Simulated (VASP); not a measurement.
## A slab model of Cu(100)-(3x1)-Si surface alloy

Wanted: how Cu(100)-(3x1)-Si surface alloy relaxes, and what it costs to take an electron out.

Method: PBE with D3(BJ), spin-polarised, with small moments to start from; plane waves and PAW (Cu, Si), in VASP 6.6.1.

Most raw output is cut from this account.

### 1. The structure

The cell holds 12 atoms: 11 Cu and 1 Si. Its edges and angles: a = 7.658 Å, b = 2.553 Å, c = 22.715 Å, α = 90.0°, β = 90.0°, γ = 90.0°. Vacuum lies along c.

### 2. Relaxing the slab

All atoms relax at the fixed cell.

Contents of INCAR:

```
SYSTEM = Cu11Si
PREC = Normal
ENCUT = 300
EDIFF = 1E-05
NELM = 120
ISMEAR = -1
SIGMA = 0.1
LREAL = .FALSE.
ALGO = Fast
GGA = PE
IVDW = 12
NBANDS = 83
ISPIN = 2
MAGMOM = 0.6 0.6 0.6 0.6 0.6 0.6 0.6 0.6 0.6 0.6 0.6 0.6
LMAXMIX = 4
LORBIT = 11
LWAVE = .FALSE.
LCHARG = .FALSE.
KPAR = 4
IBRION = 2
NSW = 40
ISIF = 2
EDIFFG = -0.03
POTIM = 0.4
MAXMIX = 40
IDIPOL = 3
LDIPOL = .TRUE.
DIPOL = 0.5 0.5 0.494
```

Contents of POSCAR:

```
Cu11Si
1.0
    7.6579664403      0.0000000000      0.0000000000
    0.0000000000      2.5526554801      0.0000000000
    0.0000000000      0.0000000000     22.7150000000
Cu Si
11 1
Direct
    0.1666666700      0.5000000000      0.3742020691
    0.5000000000      0.5000000000      0.3742020691
    0.8333333300      0.5000000000      0.3742020691
    0.0000000000      0.0000000000      0.4536649791
    0.3333333300      0.0000000000      0.4536649791
    0.6666666700      0.0000000000      0.4536649791
    0.1666666700      0.5000000000      0.5331278891
    0.5000000000      0.5000000000      0.5331278891
    0.8333333300      0.5000000000      0.5331278891
    0.0000000000      0.0000000000      0.6125907990
    0.3333333300      0.0000000000      0.6125907990
    0.6666666700      0.0000000000      0.6257979309
```

Contents of KPOINTS:

```
Automatic mesh
0
Gamma
4 11 1
0 0 0
```

Potentials, in the order of the species: Cu and Si (PBE family, release 64).

Run with:

```bash
> mpirun -np 4 vasp_std
```

It took 18 min on 4 MPI ranks of AMD EPYC 7R43, shared host; peak memory 2 GiB; 70 min of CPU time.

Dispersion corrections of this kind ignore metallic screening and tend to overbind metals. The run keeps the 4 symmetry operations of its start, so it cannot find a distortion of lower symmetry.

The steps of the relaxation:

| step | energy less that of the first step (eV) | largest force (eV/Å) |
| --- | --- | --- |
| 1 | 0.0000 | 0.8443 |
| 2 | -0.0516 | 0.7673 |
| 3 | -0.1190 | 0.4079 |
| 4 | -0.1462 | 0.2728 |
| 5 | -0.1718 | 0.3571 |
| 6 | -0.1895 | 0.0998 |
| 7 | -0.1910 | 0.1181 |
| 8 | -0.1910 | 0.1074 |
| 9 | -0.1910 | 0.1161 |
| 10 | -0.1937 | 0.0480 |
| 11 | -0.1938 | 0.0439 |
| 12 | -0.1944 | 0.0249 |

The atoms that moved most (Å):

| atom | dx | dy | dz | length |
| --- | --- | --- | --- | --- |
| Si12 | 0.000 | 0.000 | -0.310 | 0.310 |
| Cu1 | 0.000 | 0.000 | 0.087 | 0.087 |
| Cu3 | 0.005 | 0.000 | 0.072 | 0.072 |
| Cu2 | -0.005 | 0.000 | 0.072 | 0.072 |
| Cu7 | 0.000 | 0.000 | 0.031 | 0.031 |
| Cu5 | 0.003 | 0.000 | 0.027 | 0.027 |
| Cu4 | -0.003 | 0.000 | 0.027 | 0.027 |
| Cu10 | -0.019 | 0.000 | -0.017 | 0.026 |

The relaxed structure:

```cif
data_structure
_symmetry_space_group_name_H-M 'P 1'
_symmetry_Int_Tables_number 1
_cell_length_a 7.6580
_cell_length_b 2.5527
_cell_length_c 22.7150
_cell_angle_alpha 90.000
_cell_angle_beta 90.000
_cell_angle_gamma 90.000
_cell_volume 444.04
loop_
_atom_site_label
_atom_site_type_symbol
_atom_site_fract_x
_atom_site_fract_y
_atom_site_fract_z
_atom_site_occupancy
Cu1 Cu 0.16667 0.50000 0.37802 1
Cu2 Cu 0.49940 0.50000 0.37737 1
Cu3 Cu 0.83393 0.50000 0.37737 1
Cu4 Cu 0.99962 0.00000 0.45484 1
Cu5 Cu 0.33372 0.00000 0.45484 1
Cu6 Cu 0.66667 0.00000 0.45399 1
Cu7 Cu 0.16667 0.50000 0.53451 1
Cu8 Cu 0.50149 0.50000 0.53358 1
Cu9 Cu 0.83185 0.50000 0.53358 1
Cu10 Cu 0.99753 0.00000 0.61184 1
Cu11 Cu 0.33581 0.00000 0.61184 1
Si12 Si 0.66667 0.00000 0.61217 1
```

Numbers from this step:

```yaml
electronic_cycles: 130
electrons: 125
free_energy_toten: -48.01 eV
energy_at_zero_smearing: -47.93 eV
fermi_energy: -0.491 eV
moment_of_the_cell_from_the_last_line_of_the_log: 0 μB
labelled_metallic_from_the_levels_on_this_mesh: yes
dipole_moment: 0, 0, 0.01303 e·Å
```

The spin moment in the PAW sphere vanishes on all atoms.

The run ended after 12 ionic steps, 0.194 eV below its first step, once the forces on the free atoms met EDIFFG = -0.03.

Only the dipole across the slab is computed (IDIPOL = 3); zeros along the plane are no results.

### 3. Vacuum level and density of states

A static run writes the electrostatic potential without exchange and correlation (LVHAR), which is flat in the vacuum and gives the level to count from. The dipole correction cancels the field that unlike faces would set up across the vacuum.

Contents of INCAR:

```
SYSTEM = Cu11Si
PREC = Normal
ENCUT = 300
EDIFF = 1E-06
NELM = 120
ISMEAR = -1
SIGMA = 0.1
LREAL = .FALSE.
ALGO = Fast
GGA = PE
IVDW = 12
NBANDS = 99
ISPIN = 2
MAGMOM = 0.6 0.6 0.6 0.6 0.6 0.6 0.6 0.6 0.6 0.6 0.6 0.6
LMAXMIX = 4
LORBIT = 11
LWAVE = .TRUE.
LCHARG = .TRUE.
IDIPOL = 3
LDIPOL = .TRUE.
DIPOL = 0.5 0.5 0.494
LVHAR = .TRUE.
LVACPOTAV = .TRUE.
LELF = .TRUE.
NEDOS = 1500
```

Contents of POSCAR:

```
Cu11Si
1.0
    7.6579664403      0.0000000000      0.0000000000
    0.0000000000      2.5526554801      0.0000000000
    0.0000000000      0.0000000000     22.7150000000
Cu Si
11 1
Direct
    0.1666666700      0.5000000000      0.3780210127
    0.4993986262      0.5000000000      0.3773734284
    0.8339347038      0.5000000000      0.3773734284
    0.9996160803      0.0000000000      0.4548443423
    0.3337172497      0.0000000000      0.4548443423
    0.6666666700      0.0000000000      0.4539904752
    0.1666666700      0.5000000000      0.5345128920
    0.5014870201      0.5000000000      0.5335794779
    0.8318463099      0.5000000000      0.5335794779
    0.9975275800      0.0000000000      0.6118366714
    0.3358057500      0.0000000000      0.6118366714
    0.6666666700      0.0000000000      0.6121721209
```

KPOINTS is that of step 2.

Run with:

```bash
> mpirun -np 4 vasp_std
```

Elapsed: 6.2 min, on 4 MPI ranks; peak memory 0.89 GiB; 25 min of CPU time.

With spin, VASP writes an ELF for each channel.

Numbers from this step:

```
electronic cycles                          : 36
Fermi energy                               : -0.4916 eV
DOS at the Fermi level                     : 4.966 states/eV/cell
dipole moment                              : 0, 0, 0.01412 e·Å
vacuum levels                              : 4.146, 4.016 eV
work functions of the upper and lower face : 4.638, 4.508 eV
```

The density of states has structure finer than the step of the table below, so its rows give means over 1 eV, whole bins alone (the curve runs from -11.8 to 7.90 eV). Peaks (eV: height): total -1.9: 47.6; Cu s -6.7: 0.980, -4.7: 1.29, 3.7: 0.817, 6.2: 0.735; Cu p 0.8: 0.977, 2.1: 1.01, 3.7: 1.00, 6.1: 1.10; Cu d -1.8: 45.0.

Means over bins of 0.069 eV. The density of states by energy, zero at the Fermi level; means over each step; values in states/eV/cell:

| energy (eV) | total | Cu s | Cu p | Cu d |
| --- | --- | --- | --- | --- |
| -11 | 0.242 | 0.0417 | 0.00861 | 0.00306 |
| -10 | 0.664 | 0.107 | 0.0277 | 0.0118 |
| -9 | 0.413 | 0.0711 | 0.0218 | 0.0145 |
| -8 | 1.27 | 0.474 | 0.0790 | 0.0446 |
| -7 | 1.66 | 0.606 | 0.147 | 0.129 |
| -6 | 2.52 | 0.791 | 0.257 | 0.458 |
| -5 | 8.22 | 1.15 | 0.489 | 4.47 |
| -4 | 21.9 | 0.642 | 0.824 | 17.4 |
| -3 | 34.3 | 0.208 | 0.766 | 30.7 |
| -2 | 43.2 | 0.262 | 0.447 | 40.5 |
| -1 | 8.58 | 0.371 | 0.421 | 6.61 |
| 0 | 3.98 | 0.371 | 0.635 | 1.51 |
| 1 | 3.91 | 0.372 | 0.859 | 1.05 |
| 2 | 3.77 | 0.307 | 0.901 | 0.731 |
| 3 | 3.40 | 0.401 | 0.781 | 0.624 |
| 4 | 4.54 | 0.623 | 0.872 | 0.707 |
| 5 | 5.64 | 0.488 | 0.802 | 0.620 |
| 6 | 6.87 | 0.596 | 0.915 | 0.705 |
| 7 | 6.96 | 0.487 | 0.838 | 0.599 |

Zero at the Fermi level. Table of planar average of the electrostatic potential by height:

| height (Å) | planar average of the electrostatic potential (eV) |
| --- | --- |
| 0.0 | 4.53 |
| 0.5 | 4.51 |
| 1.0 | 4.51 |
| 1.5 | 4.51 |
| 2.0 | 4.51 |
| 2.5 | 4.51 |
| 3.0 | 4.51 |
| 3.5 | 4.51 |
| 4.0 | 4.51 |
| 4.5 | 4.51 |
| 5.0 | 4.50 |
| 5.5 | 4.49 |
| 6.0 | 4.46 |
| 6.5 | 4.33 |
| 7.0 | 3.87 |
| 7.5 | 2.32 |
| 8.0 | -5.00 |
| 8.5 | -12.2 |
| 9.0 | -8.40 |
| 9.5 | -2.48 |
| 10.0 | -10.2 |
| 10.5 | -11.9 |
| 11.0 | -4.09 |
| 11.5 | -4.96 |
| 12.0 | -12.4 |
| 12.5 | -9.66 |
| 13.0 | -2.59 |
| 13.5 | -10.5 |
| 14.0 | -15.0 |
| 14.5 | -5.35 |
| 15.0 | 2.15 |
| 15.5 | 3.95 |
| 16.0 | 4.45 |
| 16.5 | 4.59 |
| 17.0 | 4.62 |
| 17.5 | 4.63 |
| 18.0 | 4.64 |
| 18.5 | 4.64 |
| 19.0 | 4.64 |
| 19.5 | 4.64 |
| 20.0 | 4.64 |
| 20.5 | 4.64 |
| 21.0 | 4.64 |
| 21.5 | 4.64 |
| 22.0 | 4.64 |
| 22.5 | 4.57 |

Density of states in the PAW spheres, an atom over height of the layer and energy from the Fermi level.

Ten even steps from '_' (0.03 states/eV) to '@' (5.01 states/eV), each cell a mean:
```
________
________
________
________
::..____
%%++----
@@**++**
%%**++**
**++++++
==**##--
--==++::
::====..
..====..
__::::__
____..__
________
________
________
________
________
________
________
```
Columns: height of the layer (Å) from 8.6 to 13.9; rows upwards: energy from the Fermi level (eV) from -7.9 to 0.5.

ELF of up spins in the ca plane at fractional y = 0.000, with atoms of Cu and Si within 0.2 Å of it. It is the smooth field of the valence electrons, not physical close to the nuclei.

Values, 11 rows by 16 columns, each cell a mean:
```
0.05 0.13 0.25 0.25 0.10 0.18 0.25 0.18 0.08 0.15 0.12 0.02 0.00 0.00 0.00 0.00
0.08 0.16 0.26 0.28 0.22 0.27 0.26 0.34 0.39 0.29 0.07 0.04 0.00 0.00 0.00 0.00
0.03 0.15 0.26 0.26 0.15 0.21 0.27 0.55 0.71 0.71 0.22 0.03 0.00 0.00 0.00 0.00
0.03 0.13 0.25 0.23 0.03 0.14 0.27 0.49 0.42 0.82 0.34 0.00 0.00 0.00 0.00 0.00
0.03 0.15 0.26 0.26 0.15 0.21 0.27 0.55 0.71 0.70 0.22 0.06 0.00 0.00 0.00 0.00
0.10 0.16 0.26 0.28 0.22 0.27 0.26 0.34 0.39 0.29 0.07 0.05 0.00 0.00 0.00 0.00
0.06 0.13 0.25 0.25 0.10 0.18 0.25 0.18 0.08 0.15 0.06 0.00 0.00 0.00 0.00 0.00
0.03 0.12 0.25 0.24 0.05 0.15 0.24 0.16 0.05 0.17 0.10 0.00 0.00 0.00 0.00 0.00
0.05 0.13 0.25 0.28 0.20 0.25 0.26 0.25 0.20 0.18 0.07 0.02 0.00 0.00 0.00 0.00
0.06 0.13 0.25 0.28 0.20 0.25 0.26 0.25 0.20 0.18 0.07 0.02 0.00 0.00 0.00 0.00
0.04 0.12 0.25 0.24 0.05 0.15 0.24 0.16 0.04 0.17 0.10 0.00 0.00 0.00 0.00 0.00
```
Columns run along c (16.0 Å, from fractional 0.26 to 0.96 of the cell), rows up along a (7.7 Å). Atoms in or near the plane, at fractional coordinates: Cu at (0.45, 0.00), Cu at (0.45, 0.33), Cu at (0.45, 0.67), Cu at (0.61, 0.00), Cu at (0.61, 0.34), Si at (0.61, 0.67).

ELF of down spins in the ca plane at fractional y = 0.000, with atoms of Cu and Si within 0.2 Å of it. It is the smooth field of the valence electrons, not physical close to the nuclei.

Ten even steps from '0' (0.00) to '9' (0.89), each cell a mean:
```
00011223322100122222210011122000000000000000
00011223332211223222221111112000000000000000
10012232233222233223333332210000000000000000
10012232233222233223456665421002000000000000
00012223332211223234678898742000000000000000
00011223322100122235664699863300000000000000
00011222322000022235631389974100000000000000
00011223322100122235653599963500000000000000
00012223332211222234677899752110000000000000
10012232233222233223567877531002000000000000
30012232233222233223333443210000000000000000
00012223332222223223221221110000000000000000
11011223322100122222210011110000000000000000
00001223322000022222200011140000000000000000
00001223322100122222210011121000000000000000
00011223332211223222221111110000000000000000
10011222233222233223322222210000000000000000
20011222233222233223322222210000000000000000
00011223332222223223222222110000000000000000
00001223322100122222210011112000000000000000
00001223322000022222200011140000000000000000
```
Columns run along c (16.0 Å, from fractional 0.26 to 0.96 of the cell), rows up along a (7.7 Å). Atoms in or near the plane, at fractional coordinates: Cu at (0.45, 0.00), Cu at (0.45, 0.33), Cu at (0.45, 0.67), Cu at (0.61, 0.00), Cu at (0.61, 0.34), Si at (0.61, 0.67).

Electrostatic potential energy in the ca plane at fractional y = 0.000, with atoms of Cu and Si within 0.2 Å of it. With pseudopotentials it is smooth inside the atoms' cores, unlike the true potential.

Ten even steps from '0' (-45 eV) to '9' (4 eV), each cell a mean:
```
99999999996100379999510038999999999999999999
99999999998533689999842369999999999999999999
99999999999878899889987889999999999999999999
99999998899988999889988889999999999999999999
99999999998756899998865579999999999999999999
99999999997311489998610048999999999999999999
99999999995100279998400017999999999999999999
99999999996100389998500037999999999999999999
99999999998533689998741368999999999999999999
99999999999878899889887789999999999999999999
99999998899988999889988899999999999999999999
99999999998755799999865589999999999999999999
99999999997311489999620158999999999999999999
99999999996100279998500037999999999999999999
99999999996100379999610048999999999999999999
99999999998533689999853479999999999999999999
99999999899878899889988899999999999999999999
99999998899988999889998899999999999999999999
99999999998756799999875689999999999999999999
99999999997311489999731258999999999999999999
99999999996100279998500037999999999999999999
```
Columns run along c (16.0 Å, from fractional 0.26 to 0.96 of the cell; values clipped at the 3rd and 97th percentile), rows up along a (7.7 Å). Atoms in or near the plane, at fractional coordinates: Cu at (0.45, 0.00), Cu at (0.45, 0.33), Cu at (0.45, 0.67), Cu at (0.61, 0.00), Cu at (0.61, 0.34), Si at (0.61, 0.67).

The map of layer states is cut here 0.5 eV above the Fermi level, so it leaves out the states above that.

The vacuum level lies 4.64 eV above the Fermi level at the upper face; the two faces differ by 0.13 eV, the step that the slab's dipole of 0.014 e·Å makes.

The program found no field-free point at its default tolerance, and its printed vacuum level lies off the flat part of the planar average, by -0.01 eV at the upper face; the levels here are read from the flat part.

On this mesh the fine structure of the density of states is sampling noise, and high empty states may be cut by the number of bands.

### 4. Tunnelling image, filled states within 1 eV

A partial density over this window, at constant height above the top atom, is the Tersoff-Hamann picture of a tunnelling image.

Contents of INCAR:

```
SYSTEM = Cu11Si
PREC = Normal
ENCUT = 300
EDIFF = 1E-05
NELM = 120
ISMEAR = -1
SIGMA = 0.1
LREAL = .FALSE.
ALGO = Fast
GGA = PE
IVDW = 12
NBANDS = 100
ISPIN = 2
MAGMOM = 0.6 0.6 0.6 0.6 0.6 0.6 0.6 0.6 0.6 0.6 0.6 0.6
LMAXMIX = 4
LWAVE = .FALSE.
LCHARG = .FALSE.
ISTART = 1
LPARD = .TRUE.
NBMOD = -3
EINT = -1 0
LSEPB = .FALSE.
LSEPK = .FALSE.
```

POSCAR is that of step 3.

KPOINTS is that of step 3.

The run starts from files that an earlier step left in the folder.

Run with:

```bash
> mpirun -np 4 vasp_std
```

Run time: 5.6 s. Hardware: 4 MPI ranks; 19 s of CPU time.

Local density of states in the window along a and b. Constant height, 2.5 Å above the top atom.

Ten even steps from '_' (0.63 × 1e-3 e/Å³) to '@' (1.48 × 1e-3 e/Å³), each cell a mean:
```
::::............::::::......::--++**%%@@@@@@##++==::......::
::::..............::::......::--==**%%@@@@%%##++==::........
............................::--==**##%%%%%%##++--::........
..............................::==++##%%%%##**==--::........
..............................::--++**######++==::..........
........................____....--==++******++--::....____..
......................________..::--++++++++==--::..______..
....................__________..::--==++++==--::..__________
__..................____________..::--======--::..__________
__......____......______________..::--------::....__________
____..________....______________..::::------::..____________
____..________....______________..::::------::..____________
____..________....______________..::::------::..____________
__......____......______________..::--------::....__________
__..................____________..::--======--::..__________
....................__________..::--==++++==--::..__________
......................________..::--++++++++==--::..______..
........................____....--==++******++--::....____..
..............................::--++**######++==::..........
..............................::==++##%%%%##**==--::........
............................::--==**##%%%%%%##++--::........
::::..............::::......::--==**%%@@@@%%##++==::........
::::............::::::......::--++**%%@@@@@@##++==::......::
::::............::::::......::--++##%%@@@@@@##**==::......::
```
Columns: along a (fractional) from 0 to 0.984; rows upwards: along b (fractional) from 0 to 0.958.

[end of part 1 of 2]

[Lines on the potential files, build, host, timing and source positions are cut from VASP's logs without a mark.]

[Logs are printed without paths, hosts, clocks, repeated set-up lines and the standing remarks that a program may print on its own settings, such as how far it seeks lower states.]

[Hosts, paths, dates, database ids (printed as entryN), source tags and the programs' standing remarks are cut or masked in the printed files.]

[In band tables of VASP the shares of atoms and orbitals are scaled to a sum of 1 inside the atoms' spheres.]

[Runs that stopped without an error message from VASP are left out.]
